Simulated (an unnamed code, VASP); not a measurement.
## WS2 in two plane-wave programs

Wanted: the spread between two codes on one cell, functional and k mesh. The cell is generated by rule, not measured, and may not be a known phase. The structure shown is the end of the unnamed-code relaxation below.

Calculated with the unnamed code; plane waves, with VASP 6.6.1 beside it; PBE with D3(BJ).

### 1. Set-up

The structure is trigonal, space group R3m (No. 160). Conventional cell: a = 3.300 Å, b = 3.300 Å, c = 17.739 Å, α = 90.00°, β = 90.00°, γ = 120.00°. S has 3 W at 2.44 Å nearest. Nearest to S lie 3 W at 2.44 Å. W has 6 S at 2.44 Å nearest. Farther neighbours and most contacts between anions are not listed.

### 2. The unnamed code: relaxation, PBE with D3(BJ)

The unnamed code runs on its default PAW (the set named soft_2) files.

This run makes the geometry at which the two programs are then compared.

File input.yaml:

```yaml
crystal:
  lattice:
    - [3.3, 0.0, 0.0]
    - [-1.65, 2.8578838325, 0.0]
    - [0.0, 0.0, 18.5]
  atoms:
    - { symbol: S, position: [0.3333333333, 0.6666666667, 0.0] }
    - { symbol: W, position: [0.0, 0.0, 0.0848648649] }
    - { symbol: S, position: [0.3333333333, 0.6666666667, 0.1697297297] }
    - { symbol: S, position: [0.0, 0.0, 0.3333333333] }
    - { symbol: W, position: [0.6666666667, 0.3333333333, 0.4181981982] }
    - { symbol: S, position: [0.0, 0.0, 0.5030630631] }
    - { symbol: S, position: [0.6666666667, 0.3333333333, 0.6666666667] }
    - { symbol: W, position: [0.3333333333, 0.6666666667, 0.7515315315] }
    - { symbol: S, position: [0.6666666667, 0.3333333333, 0.8363963964] }
kpoints:
  mp_grid: { grid: [8, 8, 2] }
scf:
  occupations: { method: fixed }
  max_iter: 120
hamiltonian:
  xc: pbe
  dispersion: d3bj
output: {}
relax:
  f_tol: 0.01
  max_steps: 40
  cell: { fix: [a, b, angles] }
```

The run is started by

```bash
> dft run input.yaml --threads 4 --pin off --max-ram 10240MiB --backend cpu --events-out ev --progress --plain --runs-dir out
```

Numbers of over 12 decimals in the logs are rounded to 6 here.

The log of the run:

```text
Engine: dft, x86_64-unknown-linux-gnu
Pseudopotentials: kind: paw
Pseudopotential: S, paw, valence charge 6, recommended cutoff 420 eV (normal), S.paw
Pseudopotential: W, paw, valence charge 14, recommended cutoff 420 eV (normal), W.paw
Functional definition: PBE
  parameter kappa = 0.804
  parameter beta = 0.066725
  exchange = pbe_x(kappa = kappa, mu = beta*pi^2/3)
  correlation = pbe_c(beta = beta)
Crystal: 9 atoms, lattice volume = 174.474 Å³
Basis set: ecut = 420 eV, 3469 PW (Γ), exchange–correlation on 48×48×250 points (8 copies of the dense FFT grid, shifted against one another)
Bands: 48, of which v1, the nominal top of the filled ones, is band 39 counted from 1 (38 counted from 0)
Symmetry: 18 space group operations
Space group: R3m (ITA 160), of the structure as read, at distance tolerance 5.6e-5 Å
k-points: 20 of 128 (time reversal used)
Non-local potential: S, projectors of the file, l = 0: 2, l = 1: 2, l = 2: 2
Non-local potential: W, projectors of the file, l = 0: 3, l = 1: 2, l = 2: 2, l = 3: 1
PAW form: soft (Blöchl's): semilocal exchange-correlation on the pseudo side does not see the compensation charge
PAW one-centre angular grid: S, 110 points (default); XC on 64 Gauss nodes
PAW one-centre angular grid: W, 590 points (default); XC on 64 Gauss nodes
Initial density: superposition of atomic densities (neutral atoms: chi_scale 0, normalization atom), corrected by the library's trained network
Initial wavefunctions: pseudopotential atomic-orbital guess
Functional: x = pbe(κ = 0.804, μ = 0.219515), c = pbe(β = 0.066725)
SCF iter   1: F=—  HF=-36577.275806 eV  |F-HF|=—  |Δ(HF+E_count)|=         —  Δρ=4.55e-3  dr2=1.40e-2  ethr=1.77e-3  ⟨swp⟩=5.0  Hψ=3478  notcnv=0  defer=100
preconditioner: auto → Resta (q_TF=auto, 2.386 Å⁻¹)  ε∞=7.8  [insulator: Δε(μ)=0.923 eV  Ē_g=7.917 eV  n_scr=44 (ndim 8)  ℏωp=20.7 eV  f_vac=0.020  ε∞_Penn≈7.8]
SCF iter   2: F=—  HF=-36577.285182 eV  |F-HF|=—  |Δ(HF+E_count)|=   9.38e-3  Δρ=2.49e-3  dr2=2.89e-3  ethr=1.79e-5  ⟨swp⟩=2.1  Hψ=1755  notcnv=0  defer=132
SCF iter   3: F=—  HF=-36577.290779 eV  |F-HF|=—  |Δ(HF+E_count)|=   5.60e-3  Δρ=9.55e-4  dr2=5.75e-4  ethr=3.71e-6  ⟨swp⟩=2.0  Hψ=1375  notcnv=0  defer=133
SCF iter   4: F=—  HF=-36577.291741 eV  |F-HF|=—  |Δ(HF+E_count)|=   9.62e-4  Δρ=7.30e-5  dr2=1.72e-5  ethr=7.37e-7  ⟨swp⟩=2.0  Hψ=1471  notcnv=0  defer=134
SCF iter   5: F=—  HF=-36577.291422 eV  |F-HF|=—  |Δ(HF+E_count)|=   3.19e-4  Δρ=2.06e-5  dr2=1.37e-6  ethr=2.21e-8  ⟨swp⟩=2.0  Hψ=1343  notcnv=0  defer=55
SCF iter   6: F=—  HF=-36577.291423 eV  |F-HF|=—  |Δ(HF+E_count)|=   1.06e-6  Δρ=6.97e-6  dr2=1.56e-7  ethr=1.76e-9  ⟨swp⟩=2.0  Hψ=1409  notcnv=0  defer=55
SCF iter   7: F=-36577.291423 eV  HF=-36577.291423 eV  |F-HF|=6.83e-9  |Δ(HF+E_count)|=   1.51e-7  Δρ=1.97e-6  dr2=1.12e-8  ethr=1.28e-10  ⟨swp⟩=4.8  Hψ=3209  notcnv=0
SCF 1 converged in 7 iterations: F = -36577.291423 eV  dr2 = 1.12e-8
  greatest PAW one-centre occupation: 1.000 electrons in one spin orbital (limit 2), on the W atom at site 7 (counted from 0), in its partial waves of l = 0
relax step   1: F+E_penalty+E_count = -36577.29142294 eV  Δ(F+E_penalty+E_count) = +0.000e0 eV  max|allowed force component| = 7.633e-1 eV/Å  Δτ_max = 0.0000 Å  P = -11.640 GPa  Ω = 174.474 Å³  fix = [a, b, alpha, beta, gamma]  reactions: a -13.587, b -13.587 GPa  (7 SCF iters, dr2 threshold 1.00e-7 eV, accepted)
[...]
relax step   4: F+E_penalty+E_count = -36577.42621298 eV  Δ(F+E_penalty+E_count) = -4.997e-4 eV  max|allowed force component| = 1.756e-2 eV/Å  Δτ_max = 0.0201 Å  P = -7.956 GPa  Ω = 168.200 Å³  energy of the carried Pulay correction = +9.053e-4 eV  fix = [a, b, alpha, beta, gamma]  reactions: a -11.719, b -11.719 GPa  (6 SCF iters, dr2 threshold 1.16e-7 eV, accepted)
[...]
relax step   5: F+E_penalty+E_count = -36577.42729157 eV  Δ(F+E_penalty+E_count) = -1.079e-3 eV  max|allowed force component| = 2.694e-3 eV/Å  Δτ_max = 0.0067 Å  P = -7.775 GPa  Ω = 167.296 Å³  energy of the carried Pulay correction = +1.038e-3 eV  fix = [a, b, alpha, beta, gamma]  reactions: a -11.662, b -11.662 GPa  (5 SCF iters, dr2 threshold 4.60e-7 eV, accepted)
[...]
relax step   6: F+E_penalty+E_count = -36577.42631035 eV  Δ(F+E_penalty+E_count) = +9.812e-4 eV  max|allowed force component| = 2.830e-3 eV/Å  Δτ_max = 0.0000 Å  P = -7.776 GPa  Ω = 167.296 Å³  fix = [a, b, alpha, beta, gamma]  reactions: a -11.661, b -11.661 GPa  stress off target by 6.26e-3 GPa on what of the cell is left free  SCF on the basis re-selected at this cell (its energy is not comparable with the rows above)  (6 SCF iters)
basis re-selected at this cell: Δ(F+E_penalty+E_count) = +9.812e-4 eV, ΔP = -0.001 GPa vs the last step (what re-selecting the basis moved, of the pressure what is left beyond the Pulay correction that the steps carried, after the strain that the cell walked since its last selection, with what the two solves' SCF thresholds leave and, on support functions, any second-order correction that the steps lacked; it is no measure of the basis error at this ecutwfc). The dense FFT grid was sized anew with the basis: this SCF ran on 24×24×120 points, the steps before it on 24×24×125, so part of this shift can come from that change (see relax.cell in the input reference). [rest of the remark cut]
SCF converged after 6 iterations
Free energy (F): -36577.426310 eV
Harris-Foulkes:  -36577.426310 eV  (|F-HF|=1.46e-11)
Internal energy: -36577.426310 eV  (E = F + TS)
E sigma→0 (E₀):  -36577.426310 eV
Fermi energy:    11.371288 eV
--- Per-component energies (eV) ---
  E_band       = -610.748226
  E_kinetic    = 1987.274278
  E_local      = -4965.793085  (includes V_loc(G=0)·N_el)
  E_nonlocal   = 172.031374
  E_hartree    = 1919.871763
  E_xc         = -1382.045086
  E_vxc        = -1239.289163  (∫ρ·V_xc dr)
  E_paw        = -29288.818138  (= ΣΔE_a)
  E_vpaw       = -404.714881  (= ΣTr[D̂ρ^β])
  E_aug_tail   = -0.000186  (compensation charges beyond the density's cutoff)
  E_ewald      = -5016.279391
  E_disp       = -3.667839  (pairwise vdW)
  E_smearing   = -0.000000  (= −TS)
  E_closure    = -0.000000  (closes the sum)
  Σ components = -36577.426310   (vs F -36577.426310, Δ=0.00e0)
--- Forces (eV/Å), atoms counted from 1 ---
  atom   1  S      0.00000000    -0.00000000    -0.00282942
  atom   2  W     -0.00000000     0.00000000     0.00036618
  atom   3  S      0.00000000    -0.00000000     0.00246554
  atom   4  S      0.00000000     0.00000000    -0.00282942
  atom   5  W      0.00000000     0.00000000     0.00036618
  atom   6  S      0.00000000    -0.00000000     0.00246554
  atom   7  S      0.00000000     0.00000000    -0.00282942
  atom   8  W     -0.00000000     0.00000000     0.00036618
  atom   9  S      0.00000000    -0.00000000     0.00246554
  max |Σ_I F_I| component: 6.90e-6 eV/Å
--- Stress (GPa, compression-positive) ---
      -11.660754       0.000000       0.000000
        0.000000     -11.660754      -0.000000
        0.000000      -0.000000      -0.006255
  P = ⅓ Tr σ = -7.7759 GPa (-77.759 kbar)
--- Relaxed structure (5 steps of the walk, 5 accepted, 1 SCFs on fresh bases) ---
  F+E_penalty+E_count = -36577.42631035 eV   max|allowed force component| = 2.830e-3 eV/Å   (the final SCF, on the basis selected at the relaxed cell)
  cell:  # Å, volume = 167.2964 Å³
    - [3.300000, 0, 0]
    - [-1.650000, 2.857884, 0]
    - [0, 0, 17.738961]
  atoms:
    - { symbol: S, position: [0.333333, 0.666667, -0.00105524] }
    - { symbol: W, position: [0, 0, 0.084844] }
    - { symbol: S, position: [0.333333, 0.666667, 0.170806] }
    - { symbol: S, position: [-4.378544476087944e-19, 0, 0.332278] }
    - { symbol: W, position: [0.666667, 0.333333, 0.418177] }
    - { symbol: S, position: [4.464519426968746e-19, 0, 0.504139] }
    - { symbol: S, position: [0.666667, 0.333333, 0.665611] }
    - { symbol: W, position: [0.333333, 0.666667, 0.751511] }
    - { symbol: S, position: [0.666667, 0.333333, 0.837472] }
```

Elapsed: 5.7 s, on 4 threads of AMD EPYC 9R45 (Zen 5), shared host; peak memory 0.61 GiB.

### 3. VASP: single point, PBE with D3(BJ)

The same cell, functional and mesh now go to VASP, with its own data sets.

Lines of VASP's logs that name or quote its potential files are left out.

File INCAR:

```
SYSTEM = WS2
PREC = Accurate
ENCUT = 600
EDIFF = 1E-06
NELM = 120
ISMEAR = 0
SIGMA = 0.01
LREAL = .FALSE.
ALGO = Normal
GGA = PE
IVDW = 12
NBANDS = 36
LASPH = .TRUE.
LORBIT = 11
LWAVE = .FALSE.
LCHARG = .FALSE.
ISIF = 2
GGA_COMPAT = .FALSE.
EFERMI = MIDGAP
KPAR = 2
```

File POSCAR:

```
WS2
1.0
    3.3000000000      0.0000000000      0.0000000000
   -1.6500000000      2.8578838325      0.0000000000
    0.0000000000      0.0000000000     17.7389608952
S W
6 3
Direct
    0.3333333333      0.6666666667      0.9989447557
    0.3333333333      0.6666666667      0.1708056943
    0.0000000000      0.0000000000      0.3322780891
    0.0000000000      0.0000000000      0.5041390276
    0.6666666667      0.3333333333      0.6656114224
    0.6666666667      0.3333333333      0.8374723609
    0.0000000000      0.0000000000      0.0848441446
    0.6666666667      0.3333333333      0.4181774779
    0.3333333333      0.6666666667      0.7515108113
```

File KPOINTS:

```
Automatic mesh
0
Gamma
8 8 2
0 0 0
```

Potentials, in the order of the species: S and W (PBE family, release 64).

The run is started by

```bash
> mpirun -np 2 vasp_std
```

The log of the run:

```text
[banner, memory and clock lines left out]
running    2 mpi-ranks, on    1 nodes
 distrk:  each k-point on    1 cores,    2 groups
 distr:  one band on    1 cores,    1 groups

 POSCAR found type information on POSCAR S W
 POSCAR found :  2 types and       9 ions
 LDA part: xc-table for (Slater+PW92), standard interpolation
 POSCAR, INCAR and KPOINTS ok, starting setup
 FFT: planning ... GRIDC
 FFT: planning ... GRID_SOFT
 FFT: planning ... GRID
 WAVECAR not read
 entering main loop
       N       E                     dE             d eps       ncg     rms          rms(c)
DAV:   1     0.304860130677E+03    0.30486E+03   -0.25905E+04  1440   0.148E+03
DAV:   2    -0.468150479086E+02   -0.35168E+03   -0.33860E+03  1876   0.301E+02
DAV:   3    -0.745505696459E+02   -0.27736E+02   -0.27427E+02  1864   0.793E+01
DAV:   4    -0.753854305726E+02   -0.83486E+00   -0.83075E+00  2008   0.149E+01
DAV:   5    -0.754086123874E+02   -0.23182E-01   -0.23144E-01  1992   0.221E+00    0.433E+01
DAV:   6    -0.711959972432E+02    0.42126E+01   -0.22143E+01  2052   0.185E+01    0.198E+01
DAV:   7    -0.707880956708E+02    0.40790E+00   -0.52990E+00  2024   0.112E+01    0.109E+01
DAV:   8    -0.706109456809E+02    0.17715E+00   -0.60454E-01  2088   0.400E+00    0.163E+00
DAV:   9    -0.705995830304E+02    0.11363E-01   -0.10248E-01  2064   0.137E+00    0.573E-01
DAV:  10    -0.705988873003E+02    0.69573E-03   -0.17470E-02  2040   0.675E-01    0.547E-01
DAV:  11    -0.705989421489E+02   -0.54849E-04   -0.40581E-03  2032   0.303E-01    0.151E-01
DAV:  12    -0.705988703194E+02    0.71829E-04   -0.82807E-04  2028   0.157E-01    0.678E-02
DAV:  13    -0.705988826093E+02   -0.12290E-04   -0.15031E-04  2152   0.503E-02    0.167E-02
DAV:  14    -0.705988807567E+02    0.18526E-05   -0.19869E-05  2104   0.225E-02    0.758E-03
DAV:  15    -0.705988810637E+02   -0.30697E-06   -0.74930E-07  1140   0.496E-03
   1 F= -.74265800E+02 E0= -.74265800E+02  d E =0.000000E+00
```

Parts of OUTCAR (step 3):

```text
ion  position               nearest neighbor table
   1  0.333  0.667  0.999-   7 2.44   7 2.44   7 2.44
   2  0.333  0.667  0.171-   7 2.44   7 2.44   7 2.44
   3  0.000  0.000  0.332-   8 2.44   8 2.44   8 2.44
   4  0.000  0.000  0.504-   8 2.44   8 2.44   8 2.44
   5  0.667  0.333  0.666-   9 2.44   9 2.44   9 2.44
   6  0.667  0.333  0.837-   9 2.44   9 2.44   9 2.44
   7  0.000  0.000  0.085-   1 2.44   1 2.44   1 2.44   2 2.44   2 2.44   2 2.44
   8  0.667  0.333  0.418-   3 2.44   3 2.44   3 2.44   4 2.44   4 2.44   4 2.44
   9  0.333  0.667  0.752-   5 2.44   5 2.44   5 2.44   6 2.44   6 2.44   6 2.44

  LATTYP: Found a hexagonal cell.
 ALAT       =     3.3000000000
 C/A-ratio  =     5.3754426955

 Subroutine GETGRP returns: Found  6 space group operations
 (whereof  6 operations were pure point group operations)

The static configuration has the point symmetry C_3v.

 Found     20 irreducible k-points:

   k-points           NKPTS =     20   k-points in BZ     NKDIM =     20   number of bands    NBANDS=     36

   dimension x,y,z NGX =    28 NGY =   28 NGZ =  144
   dimension x,y,z NGXF=    56 NGYF=   56 NGZF=  288

   ENCUT  =  600.0 eV  44.10 Ry    6.64 a.u.   6.59  6.59 35.43*2*pi/ulx,y,z

   NELECT =      54.0000    total number of electrons

 k-points in reciprocal lattice and weights: Automatic mesh
   0.00000000  0.00000000  0.00000000       0.008
   0.12500000  0.00000000  0.00000000       0.047
   0.25000000  0.00000000  0.00000000       0.047
   0.37500000  0.00000000  0.00000000       0.047
   0.50000000  0.00000000  0.00000000       0.023
   0.12500000  0.12500000  0.00000000       0.047
   0.25000000  0.12500000  0.00000000       0.094
   0.37500000  0.12500000  0.00000000       0.094
   0.25000000  0.25000000  0.00000000       0.047
[...]
0.25000000  0.25000000  0.50000000       0.047
   0.37500000  0.25000000  0.50000000       0.047

 average (electrostatic) potential at core
       1 -86.1847       2 -86.1954       3 -86.1847       4 -86.1954       5 -86.1847
       6 -86.1954       7 -40.6244       8 -40.6244       9 -40.6244

 E-fermi :   6.5254

 k-point     1 :       0.0000    0.0000    0.0000
  band No.  band energies     occupation
    ...
     23       3.3815      2.00000
     24       5.0930      2.00000
     25       5.2501      2.00000
     26       6.1508      2.00000
     27       6.1508      2.00000
     28       7.7963      0.00000
     29       7.7963      0.00000
     30       7.8861      0.00000
     31       7.8862      0.00000
     32       7.8863      0.00000
    ...

 k-point     2 :       0.1250    0.0000    0.0000
  band No.  band energies     occupation
    ...
     23       3.7914      2.00000
     24       4.9595      2.00000
     25       5.1552      2.00000
     26       5.5759      2.00000
     27       5.6118      2.00000
     28       7.7370      0.00000
     29       7.7622      0.00000
     30       7.7785      0.00000
     31       7.8081      0.00000
     32       7.9369      0.00000
    ...

 k-point     3 :       0.2500    0.0000    0.0000
  band No.  band energies     occupation
    ...
     23       3.7683      2.00000
     24       4.3685      2.00000
     25       4.5568      2.00000
     26       4.6586      2.00000
     27       4.6647      2.00000
     28       7.4074      0.00000
     29       7.4759      0.00000
     30       7.6751      0.00000
     31       7.6977      0.00000
     32       7.8516      0.00000
    ...

 Edisp (eV)   -3.66692

  Total     -12.90689   -12.90689    -0.72232    -0.00000     0.00000    -0.00000
  in kB    -123.60772  -123.60772    -6.91753    -0.00000     0.00000    -0.00000
  external pressure =      -84.71 kB  Pullay stress =        0.00 kB

  energy-cutoff  :      600.00
  volume of cell :      167.30
      direct lattice vectors                 reciprocal lattice vectors
     3.300000000  0.000000000  0.000000000     0.303030303  0.174954627  0.000000000
    -1.650000000  2.857883833  0.000000000     0.000000000  0.349909254  0.000000000
     0.000000000  0.000000000 17.738960895     0.000000000  0.000000000  0.056373088

 POSITION                                       TOTAL-FORCE (eV/Angst)
 -----------------------------------------------------------------------------------
     -0.00000      1.90526     17.72024         0.000000     -0.000000      0.070934
     -0.00000      1.90526      3.02992         0.000000      0.000000     -0.071127
      0.00000      0.00000      5.89427        -0.000000     -0.000000      0.070934
      0.00000      0.00000      8.94290        -0.000000      0.000000     -0.071127
      1.65000      0.95263     11.80725         0.000000     -0.000000      0.070934
      1.65000      0.95263     14.85589         0.000000     -0.000000     -0.071127
      0.00000      0.00000      1.50505        -0.000000      0.000000      0.000193
      1.65000      0.95263      7.41803        -0.000000      0.000000      0.000193
     -0.00000      1.90526     13.33102        -0.000000      0.000000      0.000193
 -----------------------------------------------------------------------------------
    total drift:                               -0.000000      0.000000     -0.000464

  FREE ENERGIE OF THE ION-ELECTRON SYSTEM (eV)
  ---------------------------------------------------
  free  energy   TOTEN  =       -74.2657997205 eV

  energy  without entropy=      -74.2657997205  energy(sigma->0) =      -74.26579972

 total charge
# of ion       s       p       d       tot
------------------------------------------
    1        1.359   2.341   0.000   3.699
    2        1.359   2.341   0.000   3.700
    3        1.359   2.341   0.000   3.699
    4        1.359   2.341   0.000   3.700
    5        1.359   2.341   0.000   3.699
    6        1.359   2.341   0.000   3.700
    7        0.545   0.646   4.126   5.316
    8        0.545   0.646   4.126   5.316
    9        0.545   0.646   4.126   5.316
--------------------------------------------------
tot          9.786  15.982  12.378  38.146

[... 3 further parts left out ...]
```

This run has no spin polarisation, so a moment on W, if there is one, isn't seen. The data set W keeps the semicore shell frozen, which is cheaper and a little less accurate.

### 4. Differences

Known differences besides the potentials themselves: fixed occupations in the unnamed code, narrow Gaussian smearing in VASP; the data sets hold 78 valence electrons in the unnamed code (on its default PAW (the set named soft_2) files) and 54 in VASP; the cutoff is 420 eV in the unnamed code and 600 eV in VASP; the unnamed code's pressure holds a Pulay correction, VASP's none. Total energies have different zeros and are not compared.

Both answers:

```
              quantity  unnamed  VASP  difference
        pressure (GPa)   -7.78  -8.47       +0.70
gap on the k mesh (eV)   0.567  0.585      -0.018
```

Forces (eV/Å; atoms numbered as in POSCAR):

```
atom       unnamed x, y, z          VASP x, y, z
  S1  0.000, 0.000, -0.003   0.000, 0.000, 0.071
  S2   0.000, 0.000, 0.002  0.000, 0.000, -0.071
  S3  0.000, 0.000, -0.003   0.000, 0.000, 0.071
  S4   0.000, 0.000, 0.002  0.000, 0.000, -0.071
  S5  0.000, 0.000, -0.003   0.000, 0.000, 0.071
  S6   0.000, 0.000, 0.002  0.000, 0.000, -0.071
  W7   0.000, 0.000, 0.000   0.000, 0.000, 0.000
  W8   0.000, 0.000, 0.000   0.000, 0.000, 0.000
  W9   0.000, 0.000, 0.000   0.000, 0.000, 0.000
```

The forces differ by 35 meV/Å r.m.s., where the r.m.s. force is 0.001 eV/Å in the unnamed code and 0.033 eV/Å in VASP: the atoms lie near their places of rest in the unnamed code, so a percentage would say little (all taken over all components). A gap on the mesh is an upper bound, since the band edges may lie between its points; neither run holds spin-orbit coupling, which can move the band edges of a compound of W.

### 5. Results

| Property | Result |
| --- | --- |
| r.m.s. force difference (single point, PBE with D3(BJ)) | 35 meV/Å |
| difference in pressure (single point, PBE with D3(BJ)) | 0.70 GPa |

What this shows: The r.m.s. force difference is 35 meV/Å (single point, PBE with D3(BJ)), beyond the 12 meV/Å picked in this series as the mark of a large difference. The data sets hold unlike numbers of valence electrons (78 in the unnamed code and 54 in VASP), so part of the differences may come from the potentials. What causes the difference of the single point, PBE with D3(BJ) pair stays open here. Such differences can come from data sets, numerical settings and the points named under the comparisons, not from the functional's error against experiment.

[Lines on the potential files, build, host, timing and source positions are cut from VASP's logs without a mark.]

[Logs are printed without paths, hosts, clocks, repeated set-up lines and the standing remarks that a program may print on its own settings, such as how far it seeks lower states.]

[Hosts, paths, dates, database ids (printed as entryN), source tags and the programs' standing remarks are cut or masked in the printed files.]

[VASP runs that did not converge can be left out without a line of their own.]
